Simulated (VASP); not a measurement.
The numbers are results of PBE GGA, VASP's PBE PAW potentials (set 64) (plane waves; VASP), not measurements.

VASP input:

**INCAR**
```
! general
SYSTEM   =  HgTe
PREC     =  Accurate
ENCUT    =  480
LREAL    =  .FALSE.
LASPH    =  .TRUE.

! electronic loop
EDIFF    =  1E-7   ! SCF stop (eV)
NELM     =  100   ! most electronic steps
ALGO     =  Normal   ! blocked Davidson
LMAXMIX  =  6   ! l cut-off of mixed one-centre charges

! smearing
ISMEAR   =  1
SIGMA    =  0.1

! functional
GGA      =  PE   ! PBE

! ions
ISIF     =  2   ! forces and stress, cell fixed

! output
LWAVE    =  .FALSE.
LCHARG   =  .FALSE.
```

**POSCAR**
```
HgTe
1
   -0.0000000000     3.3269037268     3.3269037268
    3.3269037268    -0.0000000000     3.3269037268
    3.3269037268     3.3269037268    -0.0000000000
Hg Te
1 1
Direct
  0.0075144946   0.0075144946  -0.0075144946
  0.2500000000   0.2500000000   0.2500000000
```

### KPOINTS
```
Automatic mesh
0
Gamma
10 10 10
0 0 0
```

POTCAR, in this order: Hg Te (PBE.64 set). Program: vasp_std.

Question: What will the output report for the number of irreducible k-points (NKPTS), number of bands (NBANDS), largest plane-wave count, number of space-group operations, FFT grid (NGX, NGY, NGZ)?

Answer: 
```yaml
number of irreducible k-points (NKPTS): 171
number of bands (NBANDS): 13
largest_plane_wave_count: 1807
number_of_space_group_operations: 4
FFT grid (NGX, NGY, NGZ): 36 × 36 × 36
```

The compound is HgTe in the zinc blende structure. This cell was strained or had an atom moved on purpose.
